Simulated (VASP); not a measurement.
# TlSbO2 in VASP: notebook

The runs below take TlSbO2 through single point, molecular dynamics, with r2SCAN.

Program: VASP 6.6.1. These are calculated values, not measurements. Logs are shortened: lines on timing, memory, paths and dates and some standing lists are left out, and cuts for length are marked.

**1. The cell of the first run**

The typed cell holds 4 atoms: a = 6.806 Å, b = 6.806 Å, c = 6.806 Å, α = 30.03°, β = 30.03°, γ = 30.03°.

**2. Single point, r2SCAN**

File POSCAR:

```
TlSbO2
1.0
    1.7632090000      1.0179890000      6.4946800000
   -1.7632090000      1.0179890000      6.4946800000
    0.0000000000     -2.0359790000      6.4946800000
Tl Sb O
1 1 2
Direct
    0.9928796330     -0.0050922467      0.0121939831
    0.5141903390      0.5056921973      0.4833744372
    0.2340151149      0.2114709922      0.2346168387
    0.7599223550      0.7944401008      0.7696832246
```

File INCAR.step1:

```
PREC = Accurate
ENCUT = 520
ISMEAR = -1
SIGMA = 0.069
LREAL = F
LASPH = T
NELM = 100
NBANDS = 23
GGA = PE
ALGO = Normal
EDIFF = 1E-4
LWAVE = T
LCHARG = F
```

File INCAR.step2:

```
PREC = Accurate
ENCUT = 520
EDIFF = 1E-6
ISMEAR = -1
SIGMA = 0.069
LREAL = F
LASPH = T
NELM = 100
ALGO = Normal
ISIF = 2
LWAVE = F
LCHARG = F
METAGGA = R2SCAN
LMIXTAU = T
NBANDS = 23
ISTART = 1
```

File KPOINTS:

```
regular mesh
0
Gamma
  4 4 4
```

Potentials or basis: VASP PAW PBE potentials, release 64 (Tl_d, Sb, O).

Launch:

```
$ cat potpaw_PBE.64/Tl_d/POTCAR potpaw_PBE.64/Sb/POTCAR potpaw_PBE.64/O/POTCAR > POTCAR
$ cp INCAR.step1 INCAR
$ mpirun -np 1 vasp_std > vasp.out
$ cp INCAR.step2 INCAR
$ mpirun -np 1 vasp_std > vasp.out
```

OUTCAR:

```text
PREC = Accurate
   ENCUT = 520
   EDIFF = 1E-6
   ISMEAR = -1
   LREAL = F
   LASPH = T
   NELM = 100
   ISIF = 2
   METAGGA = R2SCAN
   ISTART = 1

 ion  position               nearest neighbor table
   1  0.993  0.995  0.012-   3 2.88   4 2.89   4 2.91   3 2.92   3 2.93   4 2.98   2 3.77   2 3.82
                             2 3.83   2 3.84   2 3.85   2 3.90
   2  0.514  0.506  0.483-   3 2.29   4 2.31   4 2.31   3 2.32   3 2.41   4 2.42   1 3.77   1 3.82
                             1 3.83   1 3.84   1 3.85   1 3.90
   3  0.234  0.211  0.235-   2 2.29   2 2.32   2 2.41   1 2.88   1 2.92   1 2.93
   4  0.760  0.794  0.770-   2 2.31   2 2.31   2 2.42   1 2.89   1 2.91   1 2.98

  LATTYP: Found a trigonal (rhomboedric) cell.
 ALAT       =     6.8063261665
 COS(alpha) =     0.8657815723

  Lattice vectors:

 A1 = (   1.7632090000,   1.0179890000,   6.4946800000)
 A2 = (  -1.7632090000,   1.0179890000,   6.4946800000)
 A3 = (   0.0000000000,  -2.0359790000,   6.4946800000)

Analysis of symmetry for initial positions (statically):
=====================================================================
 Subroutine PRICEL returns:
 Original cell was already a primitive cell.

 Routine SETGRP: Setting up the symmetry group for a
 trigonal (rhombohedral) supercell.

 Subroutine GETGRP returns: Found  1 space group operations
 (whereof  1 operations were pure point group operations)
 out of a pool of 12 trial point group operations.

The static configuration has the point symmetry C_1 .

Analysis of symmetry for dynamics (positions and initial velocities):
=====================================================================
 Subroutine PRICEL returns:
 Original cell was already a primitive cell.

 Routine SETGRP: Setting up the symmetry group for a
 trigonal (rhombohedral) supercell.

 Subroutine GETGRP returns: Found  1 space group operations
 (whereof  1 operations were pure point group operations)
 out of a pool of 12 trial point group operations.

The dynamic configuration has the point symmetry C_1 .

 Subroutine INISYM returns: Found  1 space group operations
 (whereof  1 operations are pure point group operations),
 and found     1 'primitive' translations

----------------------------------------------------------------------------------------

                                     Primitive cell

  volume of cell :      69.9449

  direct lattice vectors                    reciprocal lattice vectors
[... 86 lines left out ...]
   LNONCOLLINEAR =      F non collinear calculations
   LSORBIT =      F    spin-orbit coupling
   LASPH  =      T    aspherical Exc in radial PAW
   ENCUT  =  520.0 eV  38.22 Ry    6.18 a.u.  12.66 12.66 12.66*2*pi/ulx,y,z
   NELM   =    100;   NELMIN=  2; NELMDL=  0     # of ELM steps
   EDIFF  = 0.1E-05   stopping-criterion for ELM
   LREAL  =      F    real-space projection
   EDIFFG = 0.1E-04   stopping-criterion for IOM
   NSW    =      0    number of steps for IOM
   IBRION =     -1    ionic relax: 0-MD 1-quasi-New 2-CG
   NFREE  =      0    steps in history (QN), initial steepest desc. (CG)
   ISIF   =      2    stress and relaxation
   ISYM   =      2    0-nonsym 1-usesym 2-fastsym
   POTIM  = 0.5000    time-step for ionic-motion
   TEBEG  =    0.0;   TEEND  =   0.0 temperature during run
   PSTRESS=    0.0 pullay stress
   NELECT =      30.0000    total number of electrons
   NUPDOWN=      -1.0000    fix difference up-down
   EMIN   =  10.00;   EMAX   =-10.00  energy-range for DOS
   EFERMI =   0.00;   METHOD = LEGACY
   ISMEAR =    -1;   SIGMA  =   0.07  broadening in eV -4-tet -1-fermi 0-gaus
   EFERMI_NEDOS =   21; number of points for ismear=-14 and -15
   IALGO  =     38    algorithm
   IMIX   =      4    mixing-type and parameters
     AMIX     =   0.40;   BMIX     =  1.00
     AMIX_MAG =   1.60;   BMIX_MAG =  1.00
  volume/ion in A,a.u.               =      17.49       118.00
  Fermi-wavevector in a.u.,A,eV,Ry     =   1.234610  2.333075 20.738853  1.524263
  Thomas-Fermi vector in A             =   2.369293
   LORBIT       =      0    0 simple, 1 ext, 2 COOP (PROOUT), +10 PAW based schemes
   METAGGA = R2SCAN    functional components
   LHFCALC =     F    Hartree Fock is set to
   AEXX    =    0.0000 exact exchange contribution
   IVDW    =     0    specifies the selected vdW correction
   LEPSILON=     F    determine dielectric tensor
   LRPA    =     F    only Hartree local field effects (RPA)
 non-spin polarized calculation
  energy-cutoff  :      520.00
  volume of cell :       69.94
 maximum number of plane-waves:      1927
 NGX is ok and might be reduce to    54
   NGX = 25   NGY = 25   NGZ = 25

 number of electron      30.0000001 magnetization

 Free energy of the ion-electron system (eV)
  ---------------------------------------------------
  ext. energy  EPLUGINS =         0.00000000
  ---------------------------------------------------
  free energy    TOTEN  =       -94.02551497 eV

  energy without entropy =      -93.99876678  energy(sigma->0) =      -94.01214088

 E-fermi :   6.6239     XC(G=0): -10.9072

 val. band max:        6.6122247588   @ k =   0.0000  -0.2500   0.2500
 cond. band min:       6.6284567152   @ k =  -0.0000   0.5000   0.5000
 fundamental gap:      0.0162319564
 Fermi energy:         6.6239375630

 k-point     1 :       0.0000    0.0000    0.0000
  band No.  band energies     occupation
      1     -13.5516      2.00000
      2     -12.4495      2.00000
      3      -5.3817      2.00000
      4      -5.3526      2.00000
      5      -5.3515      2.00000
      6      -5.0314      2.00000
[... 613 lines left out ...]
     22      14.7031      0.00000
     23      18.5150      0.00000

 [... further k-points ...]
[... 5 lines left out ...]
  --------------------------------------------------------------------------------------
  -------------------------------------------------------------------------------------
  Total       -0.4370408     -0.5609829     -0.3129421     -0.1537422      0.2241062     -0.4551732
  in kB      -10.0109779    -12.8500321     -7.1683387     -3.5216625      5.1334396    -10.4263239
  external PRESSURE =     -10.0097829 kB  Pullay stress =       0.0000000 kB

 VOLUME and BASIS-vectors are now :
 -----------------------------------------------------------------------------
  energy-cutoff  :      520.00
  volume of cell :       69.94
      direct lattice vectors                 reciprocal lattice vectors
     1.763209000  1.017989000  6.494680000     0.283573870  0.163721427  0.051324066
    -1.763209000  1.017989000  6.494680000    -0.283573870  0.163721427  0.051324066
     0.000000000 -2.035979000  6.494680000     0.000000000 -0.327442855  0.051324041

 POSITION                                       TOTAL-FORCE (eV/Angst)
 -----------------------------------------------------------------------------------
     -0.00358      1.99872     12.98924         0.013719      0.033783      0.065218
      0.01498      0.05409      9.76317         0.091814      0.188287     -0.127537
      0.03975     -0.02417      4.41705        -0.270611     -0.013499      0.007610
     -0.06086      0.01527     15.09393         0.165078     -0.208570      0.054709
 -----------------------------------------------------------------------------------
    total drift:                               -0.000074     -0.000377      0.000047

  FREE ENERGIE OF THE ION-ELECTRON SYSTEM (eV)
  ---------------------------------------------------
  free  energy   TOTEN  =       -94.0255149677 eV

  energy  without entropy=      -93.9987667837  energy(sigma->0) =      -94.01214088
```

OSZICAR.step1:

```text
N       E                     dE             d eps       ncg     rms          rms(c)
DAV:   1     0.173423363061E+03    0.17342E+03   -0.14580E+04  1680   0.118E+03
DAV:   2    -0.124996310900E+02   -0.18592E+03   -0.17446E+03  2154   0.276E+02
DAV:   3    -0.234109536761E+02   -0.10911E+02   -0.10809E+02  1824   0.647E+01
DAV:   4    -0.235101545321E+02   -0.99201E-01   -0.99187E-01  1859   0.692E+00
DAV:   5    -0.235114200836E+02   -0.12656E-02   -0.12655E-02  1852   0.783E-01    0.121E+01
DAV:   6    -0.198850697269E+02    0.36264E+01   -0.20964E+01  1656   0.294E+01    0.788E+00
DAV:   7    -0.194517560401E+02    0.43331E+00   -0.21447E+00  1698   0.863E+00    0.241E+00
DAV:   8    -0.194209524347E+02    0.30804E-01   -0.18144E-01  1817   0.263E+00    0.110E+00
DAV:   9    -0.194143755072E+02    0.65769E-02   -0.23018E-02  1908   0.112E+00    0.263E-01
DAV:  10    -0.194140557471E+02    0.31976E-03   -0.37414E-03  1824   0.483E-01    0.108E-01
DAV:  11    -0.194143308103E+02   -0.27506E-03   -0.10670E-03  1831   0.249E-01    0.849E-02
DAV:  12    -0.194143092169E+02    0.21593E-04   -0.56105E-04  1726   0.138E-01
   1 F= -.19414309E+02 E0= -.19399463E+02  d E =-.296921E-01
```

Wall time 7.5 min (1 thread of Intel Xeon 6975P-C (Granite Rapids), shared host); peak memory 0.45 GiB.

What came out:

```
Free energy            : -94.0255 eV
Pressure               : -1.0 GPa
Largest force          : 0.272 eV/Å
Band gap on the k mesh : zero (band 15 reaches 6.61 eV, above the bottom of band 16 at 6.52 eV)
```

Forces on the atoms (eV/Å):
```
Tl   0.014  0.034  0.065
Sb   0.092  0.188 -0.128
O   -0.271 -0.013  0.008
O    0.165 -0.209  0.055
```

Stress tensor (GPa, compression positive):
```
-1.00 -0.35 -1.04
-0.35 -1.29  0.51
-1.04  0.51 -0.72
```

Levels at points of the mesh, in eV from the Fermi level:
```tsv
k point	band 13	band 14	band 15	band 16	band 17	band 18
(0.00, 0.00, 0.00)	-3.31	-3.24	-0.67	-0.10	4.39	4.91
(0.50, 0.00, 0.00)	-3.27	-2.68	-1.05	0.82	2.21	4.81
(0.00, 0.50, 0.00)	-3.22	-2.77	-0.85	0.70	2.46	5.14
(0.00, 0.00, 0.50)	-3.26	-2.70	-1.01	0.80	2.23	4.88
(0.50, 0.50, 0.00)	-3.11	-2.89	-0.56	0.04	3.09	4.75
(0.50, 0.00, 0.50)	-3.04	-2.74	-0.53	0.19	3.06	4.91
(0.00, 0.50, 0.50)	-3.13	-2.91	-0.55	0.00	3.12	4.71
(0.50, 0.50, 0.50)	-3.25	-2.75	-1.86	1.03	4.37	4.62
```

Caveat: the k points lie up to 0.52 Å⁻¹ apart; the PAW data sets were made with another functional, which shifts forces and pressure a little; spin-orbit coupling is left out, which moves the levels of the heavy elements.

**3. Single point, r2SCAN**

This run uses another cell than the first one, of 17.34 Å³/atom, 0.991 times its volume.

File POSCAR:

```
TlSbO2
1.0
    1.7581217909      1.0150520892      6.4759405486
   -1.7581217909      1.0150520892      6.4759405486
    0.0000000000     -2.0301041785      6.4759405486
Tl Sb O
1 1 2
Direct
    0.9993814138      0.0005894023      0.0003553838
    0.4998696004      0.4975574739      0.5011286841
    0.2137680180      0.2468100975      0.2177621144
    0.7799950823      0.7612102631      0.7806790028
```

File INCAR.step1:

```
SYSTEM = TlSbO2
  ALGO = Normal
  EDIFF = 1E-4
  ENCUT = 520
  GGA = PE
  ISMEAR = -1
  LASPH = .True.
  LCHARG = .False.
  LREAL = .False.
  LWAVE = .True.
  NBANDS = 23
  NELM = 100
  PREC = Accurate
  SIGMA = 0.02
```

File INCAR.step2:

```
SYSTEM = TlSbO2
  ALGO = Normal
  EDIFF = 1E-6
  ENCUT = 520
  ISIF = 2
  ISMEAR = -1
  ISTART = 1
  LASPH = .True.
  LCHARG = .False.
  LMIXTAU = .True.
  LREAL = .False.
  LWAVE = .False.
  METAGGA = R2SCAN
  NBANDS = 23
  NELM = 100
  PREC = Accurate
  SIGMA = 0.02
```

File KPOINTS:

```
k-points
0
Gamma
  4 4 4
  0 0 0
```

Potentials or basis: VASP PAW PBE potentials, release 64 (Tl_d, Sb, O).

Launch:

```
$ cat potpaw_PBE.64/Tl_d/POTCAR potpaw_PBE.64/Sb/POTCAR potpaw_PBE.64/O/POTCAR > POTCAR
$ cp INCAR.step1 INCAR
$ mpirun -np 1 vasp_std > vasp.out
$ cp INCAR.step2 INCAR
$ mpirun -np 1 vasp_std > vasp.out
```

Run time: 5 min. Hardware: 1 thread of Intel Xeon 6975P-C (Granite Rapids), shared host; peak memory 0.4 GiB.

It converged, with:

* Free energy: -94.0115 eV
* Pressure: -0.1 GPa
* Largest force: 0.252 eV/Å
* Band gap on the k mesh: zero (band 15 reaches 6.79 eV, above the bottom of band 16 at 6.64 eV)

Forces in eV/Å, atoms in the order of the input:
```
Tl   0.008 -0.004 -0.050
Sb   0.068 -0.029  0.083
O    0.127 -0.062  0.083
O   -0.203  0.095 -0.116
```

Stress tensor (GPa, compression positive):
```
-0.18  0.45  0.73
 0.45  0.27 -0.34
 0.73 -0.34 -0.32
```

Levels at points of the mesh, in eV from the Fermi level:
| k point | band 12 | band 13 | band 14 | band 15 | band 16 | band 17 | band 18 | band 19 |
| --- | --- | --- | --- | --- | --- | --- | --- | --- |
| (0.00, 0.00, 0.00) | -3.51 | -3.36 | -3.31 | -0.65 | -0.10 | 4.43 | 4.93 | 6.11 |
| (0.50, 0.00, 0.00) | -3.85 | -3.25 | -2.76 | -0.88 | 0.70 | 2.37 | 5.12 | 5.16 |
| (0.00, 0.50, 0.00) | -3.92 | -3.31 | -2.69 | -1.09 | 0.81 | 2.21 | 4.78 | 5.12 |
| (0.00, 0.00, 0.50) | -3.85 | -3.25 | -2.76 | -0.89 | 0.71 | 2.35 | 5.10 | 5.16 |
| (0.50, 0.50, 0.00) | -4.37 | -3.10 | -2.83 | -0.59 | 0.17 | 3.05 | 4.88 | 5.54 |
| (0.50, 0.00, 0.50) | -4.22 | -3.17 | -2.98 | -0.59 | -0.01 | 3.18 | 4.71 | 5.61 |
| (0.00, 0.50, 0.50) | -4.38 | -3.09 | -2.82 | -0.58 | 0.18 | 3.05 | 4.89 | 5.53 |
| (0.50, 0.50, 0.50) | -3.41 | -3.34 | -2.76 | -1.87 | 1.04 | 4.45 | 4.62 | 5.14 |

Caveat: the k points lie up to 0.52 Å⁻¹ apart; the PAW data sets were made with another functional, which shifts forces and pressure a little; spin-orbit coupling is left out, which moves the levels of the heavy elements.

**4. Single point, r2SCAN**

This run uses another cell than the first one, of 17.34 Å³/atom, 0.991 times its volume.

File POSCAR:

```
TlSbO2
1.0
    1.7581217909      1.0150520892      6.4759405486
   -1.7581217909      1.0150520892      6.4759405486
    0.0000000000     -2.0301041785      6.4759405486
Tl Sb O
1 1 2
Direct
    0.9982870061      0.0023548648     -0.0006641917
    0.4988444950      0.4953424623      0.5025976297
    0.2058672869      0.2597469445      0.2116880025
    0.7788073482      0.7551030746      0.7878378835
```

File INCAR.step1:

```
SYSTEM = TlSbO2
PREC = Accurate
ENCUT = 520
ISMEAR = -1
SIGMA = 0.02
LREAL = .False.
LASPH = .True.
NELM = 100
NBANDS = 23
GGA = PE
ALGO = Normal
EDIFF = 1E-4
LWAVE = .True.
LCHARG = .False.
```

File INCAR.step2:

```
SYSTEM = TlSbO2
PREC = Accurate
ENCUT = 520
EDIFF = 1E-6
ISMEAR = -1
SIGMA = 0.02
LREAL = .False.
LASPH = .True.
NELM = 100
ALGO = Normal
ISIF = 2
LWAVE = .False.
LCHARG = .True.
METAGGA = R2SCAN
LMIXTAU = .True.
LELF = .True.
LVHAR = .True.
NBANDS = 23
ISTART = 1
```

File KPOINTS:

```
Automatic mesh
0
Gamma
  4 4 4
  0 0 0
```

Launch:

```
$ cat potpaw_PBE.64/Tl_d/POTCAR potpaw_PBE.64/Sb/POTCAR potpaw_PBE.64/O/POTCAR > POTCAR
$ cp INCAR.step1 INCAR
$ mpirun -np 1 vasp_std > vasp.out
$ cp INCAR.step2 INCAR
$ mpirun -np 1 vasp_std > vasp.out
```

Run time: 5.3 min. Hardware: 1 thread of Intel Xeon 6975P-C (Granite Rapids), shared host; peak memory 0.4 GiB.

Results (log left out):

```
Free energy            : -93.9981 eV
Pressure               : 0.1 GPa
Largest force          : 0.386 eV/Å
Band gap on the k mesh : zero (band 15 reaches 6.84 eV, above the bottom of band 16 at 6.66 eV)
```

Forces in eV/Å, atoms in the order of the input:
```
Tl   0.016 -0.006 -0.089
Sb   0.131 -0.039  0.134
O    0.167 -0.134  0.090
O   -0.314  0.180 -0.135
```

Stress tensor (GPa, compression positive):
```
-0.20  0.61  1.03
 0.61  0.54 -0.70
 1.03 -0.70 -0.03
```

Levels at points of the mesh, in eV from the Fermi level:
| k point | band 13 | band 14 | band 15 | band 16 | band 17 | band 18 |
| --- | --- | --- | --- | --- | --- | --- |
| (0.00, 0.00, 0.00) | -3.37 | -3.24 | -0.66 | -0.09 | 4.31 | 5.09 |
| (0.50, 0.00, 0.00) | -3.24 | -2.76 | -0.83 | 0.69 | 2.35 | 5.14 |
| (0.00, 0.50, 0.00) | -3.34 | -2.66 | -1.17 | 0.85 | 2.16 | 4.67 |
| (0.00, 0.00, 0.50) | -3.24 | -2.76 | -0.82 | 0.68 | 2.37 | 5.14 |
| (0.50, 0.50, 0.00) | -3.08 | -2.78 | -0.58 | 0.22 | 2.99 | 4.91 |
| (0.50, 0.00, 0.50) | -3.20 | -3.02 | -0.59 | -0.08 | 3.22 | 4.64 |
| (0.00, 0.50, 0.50) | -3.08 | -2.79 | -0.59 | 0.22 | 2.99 | 4.90 |
| (0.50, 0.50, 0.50) | -3.25 | -2.77 | -1.87 | 1.04 | 4.43 | 4.52 |

Caveat: the k points lie up to 0.52 Å⁻¹ apart; the PAW data sets were made with another functional, which shifts forces and pressure a little; spin-orbit coupling is left out, which moves the levels of the heavy elements.

(Part 1 of 2 ends here.)
